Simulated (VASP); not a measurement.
All values below come from PBEsol GGA with spin-orbit coupling, VASP's PBE PAW potentials (set 64) (plane waves; VASP 6.6.1).

VASP input:

### KPOINTS_OPT
```
k-points along high-symmetry lines
6
Line-mode
Reciprocal
  0.000000   0.000000   0.000000 ! GAMMA
  0.000000   0.000000   0.500000 ! X

  0.000000   0.000000   0.500000 ! X
 -0.500000   0.500000   0.500000 ! M

 -0.500000   0.500000   0.500000 ! M
  0.000000   0.000000   0.000000 ! GAMMA

  0.000000   0.000000   0.000000 ! GAMMA
  0.336407   0.336407  -0.336407 ! Z

 -0.336407   0.663593   0.336407 ! Z_0
 -0.500000   0.500000   0.500000 ! M

  0.000000   0.000000   0.500000 ! X
  0.250000   0.250000   0.250000 ! P

  0.250000   0.250000   0.250000 ! P
  0.000000   0.500000   0.000000 ! N

  0.000000   0.500000   0.000000 ! N
  0.000000   0.000000   0.000000 ! GAMMA
```

### INCAR
```
GGA=PS
ENCUT=400
SYSTEM=CdAs2
SIGMA=0.05   # width (eV)
LREAL=.False.   # projection in real space or not
PREC=Accurate
MAGMOM=0 0 0 0 0 0 0 0 0 0 0 0 0 0 0 0 0 0
EDIFF=1E-6
LSORBIT=.True.
ISMEAR=0   # Gaussian
LWAVE=.False.
LCHARG=.False.
LMAXMIX=4   # l cut-off of mixed one-centre charges
ALGO=Normal   # blocked Davidson
NELM=100
GGA_COMPAT=.False.
LASPH=.True.
```

File KPOINTS:
```
Automatic mesh
0
G
  5 5 5
```

POSCAR:
```
CdAs2
1
   -3.9779663958     3.9779663958     2.3296482318
    3.9779663958    -3.9779663958     2.3296482318
    3.9779663958     3.9779663958    -2.3296482318
Cd As
2 4
Direct
  0.7500000000   0.2500000000   0.5000000000
  0.0000000000   0.0000000000   0.0000000000
  0.3750000000   0.5667395444   0.6917395444
  0.3167395444   0.1250000000   0.6917395444
  0.8750000000   0.6832604556   0.3082604556
  0.4332604556   0.6250000000   0.3082604556
```

POTCAR, in this order: Cd As (PBE.64 set). Program: vasp_ncl.

Output

File OUTCAR:
```
 ion  position               nearest neighbor table
   1  0.750  0.250  0.500-   3 2.69   4 2.69   5 2.69   6 2.69
   2  0.000  0.000  0.000-   6 2.69   4 2.69   5 2.69   3 2.69
   3  0.375  0.567  0.692-   4 2.45   6 2.45   2 2.69   1 2.69
   4  0.317  0.125  0.692-   3 2.45   5 2.45   1 2.69   2 2.69
   5  0.875  0.683  0.308-   4 2.45   6 2.45   1 2.69   2 2.69
   6  0.433  0.625  0.308-   5 2.45   3 2.45   1 2.69   2 2.69
  LATTYP: Found a body centered tetragonal cell.
 ALAT       =     7.9559327916
 C/A-ratio  =     0.5856379869
 Subroutine PRICEL returns:
 Original cell was already a primitive cell.
 Subroutine GETGRP returns: Found  8 space group operations
The static configuration has the point symmetry D_2 .
 The point group associated with its full space group is D_4 .
The dynamic configuration has the point symmetry D_2 .
The overall configuration has the point symmetry D_2 .
 Subroutine INISYM returns: Found  8 space group operations
 Subroutine IBZKPT returns following result:
 Found     20 irreducible k-points:

 Following reciprocal coordinates:
            Coordinates               Weight
  0.000000  0.000000  0.000000      1.000000
  0.200000 -0.000000  0.000000      8.000000
  0.400000  0.000000 -0.000000      8.000000
  0.200000  0.200000  0.000000      8.000000
  0.400000  0.200000  0.000000      8.000000
 -0.400000 -0.200000  0.000000      8.000000
 -0.400000  0.200000  0.000000      8.000000
  0.400000 -0.200000 -0.000000      8.000000
 -0.200000  0.200000  0.000000      4.000000
  0.400000  0.400000  0.000000      8.000000
 -0.400000  0.400000  0.000000      4.000000
  0.200000  0.200000  0.200000      8.000000
 -0.200000  0.200000  0.200000      4.000000
 -0.400000  0.400000  0.200000      8.000000
 -0.200000  0.400000  0.200000      8.000000
 -0.400000 -0.400000  0.200000      8.000000
 -0.200000 -0.400000  0.200000      8.000000
 -0.200000 -0.200000  0.200000      2.000000
 -0.400000  0.400000  0.400000      4.000000
 -0.400000 -0.400000  0.400000      2.000000
   k-points           NKPTS =     20   k-points in BZ     NKDIM =     20   number of bands    NBANDS=     52
   number of dos      NEDOS =    301   number of ions     NIONS =      6
   total plane-waves  NPLWV =  64000
   dimension x,y,z NGX =    40 NGY =   40 NGZ =   40
   dimension x,y,z NGXF=    80 NGYF=   80 NGZF=   80
   ions per type =               2   4
   PREC   = accura    normal or accurate (medium, high low for compatibility)
   ISTART =      0    job   : 0-new  1-cont  2-samecut
   ICHARG =      2    charge: 1-file 2-atom 10-const
   ISPIN  =      1    spin polarized calculation?
   LNONCOLLINEAR =      T non collinear calculations
   LSORBIT =      T    spin-orbit coupling
   INIWAV =      1    electr: 0-lowe 1-rand  2-diag
   ENCUT  =  400.0 eV  29.40 Ry    5.42 a.u.   9.93  9.93  9.93*2*pi/ulx,y,z
   NELM   =    100;   NELMIN=  2; NELMDL= -5     # of ELM steps
   EDIFF  = 0.1E-05   stopping-criterion for ELM
   LREAL  =      F    real-space projection
   NLSPLINE    = F    spline interpolate recip. space projectors
   LMAXMIX     =    4 max onsite mixed and CHGCAR
   VOSKOWN=      0    Vosko Wilk Nusair interpolation
   EDIFFG = 0.1E-04   stopping-criterion for IOM
   NSW    =      0    number of steps for IOM
   NBLOCK =      1;   KBLOCK =      1    inner block; outer block
   IBRION =     -1    ionic relax: 0-MD 1-quasi-New 2-CG
   NFREE  =      0    steps in history (QN), initial steepest desc. (CG)
   ISIF   =      2    stress and relaxation
   ISYM   =      2    0-nonsym 1-usesym 2-fastsym
   TEIN   =    0.0    initial temperature
   TEBEG  =    0.0;   TEEND  =   0.0 temperature during run
   SMASS  =  -3.00    Nose mass-parameter (am)
   PSTRESS=    0.0 pullay stress
   NELECT =      44.0000    total number of electrons
...
```

File OSZICAR:
```
       N       E                     dE             d eps       ncg     rms          rms(c)
DAV:   1     0.237512944523E+03    0.23751E+03   -0.17404E+04  2088   0.122E+03
DAV:   2    -0.774070597226E+01   -0.24525E+03   -0.23954E+03  2336   0.306E+02
DAV:   3    -0.237358499334E+02   -0.15995E+02   -0.15874E+02  2392   0.765E+01
DAV:   4    -0.240025514303E+02   -0.26670E+00   -0.26526E+00  2456   0.864E+00
DAV:   5    -0.240076925232E+02   -0.51411E-02   -0.51354E-02  2464   0.110E+00    0.816E+00
DAV:   6    -0.232615360039E+02    0.74616E+00   -0.18976E+00  2436   0.152E+01    0.641E+00
DAV:   7    -0.231986041928E+02    0.62932E-01   -0.70889E-01  2368   0.471E+00    0.293E+00
DAV:   8    -0.231922688068E+02    0.63354E-02   -0.93145E-02  2336   0.350E+00    0.854E-01
DAV:   9    -0.231907926634E+02    0.14761E-02   -0.42007E-03  2384   0.757E-01    0.274E-01
DAV:  10    -0.231906321640E+02    0.16050E-03   -0.46217E-03  2340   0.726E-01    0.756E-02
DAV:  11    -0.231904788655E+02    0.15330E-03   -0.10520E-03  2368   0.400E-01    0.331E-02
DAV:  12    -0.231905141633E+02   -0.35298E-04   -0.30479E-04  2424   0.128E-01    0.240E-02
DAV:  13    -0.231904970461E+02    0.17117E-04   -0.72243E-05  2360   0.831E-02    0.896E-03
DAV:  14    -0.231904971670E+02   -0.12087E-06   -0.10193E-05  2316   0.201E-02    0.413E-03
DAV:  15    -0.231904972556E+02   -0.88595E-07   -0.51872E-07  1264   0.490E-03
   1 F= -.23190497E+02 E0= -.23190497E+02  d E =-.180247E-11  mag=     0.0000    -0.0000     0.0000
       N       E                     dE             ncg
       N       E                     dE             ncg
       N       E                     dE             ncg
```

File OUTCAR:
```
------------------------ aborting loop because EDIFF is reached ----------------------------------------
  FORCE on cell =-STRESS in cart. coord.  units (eV):
  Direction    XX          YY          ZZ          XY          YZ          ZX
  --------------------------------------------------------------------------------------
  Total       -0.0174396     -0.0174396      0.0691153      0.0000000      0.0000000      0.0000000
  in kB       -0.1894843     -0.1894843      0.7509525      0.0000000      0.0000000      0.0000000
  external PRESSURE =       0.1239946 kB  Pullay stress =       0.0000000 kB
  volume of cell :      147.46
      direct lattice vectors                 reciprocal lattice vectors
    -3.977966396  3.977966396  2.329648232     0.000000000  0.125692364  0.214624677
     3.977966396 -3.977966396  2.329648232     0.125692364  0.000000000  0.214624677
     3.977966396  3.977966396 -2.329648232     0.125692364  0.125692364  0.000000000
  FREE ENERGIE OF THE ION-ELECTRON SYSTEM (eV)
  ---------------------------------------------------
  free  energy   TOTEN  =       -23.1904972556 eV

  energy  without entropy=      -23.1904972556  energy(sigma->0) =      -23.19049726

 Ion:    1  E_soc:     -0.0591600

 Ion:    2  E_soc:     -0.0591600

 Ion:    3  E_soc:     -0.0249356

 Ion:    4  E_soc:     -0.0249356

 Ion:    5  E_soc:     -0.0249356

 Ion:    6  E_soc:     -0.0249356
```
(Selected blocks of OUTCAR.)

The structure comes from a computed database's CdAs2 entry (I4_122); how it stands against other phases isn't given here. It was relaxed first.
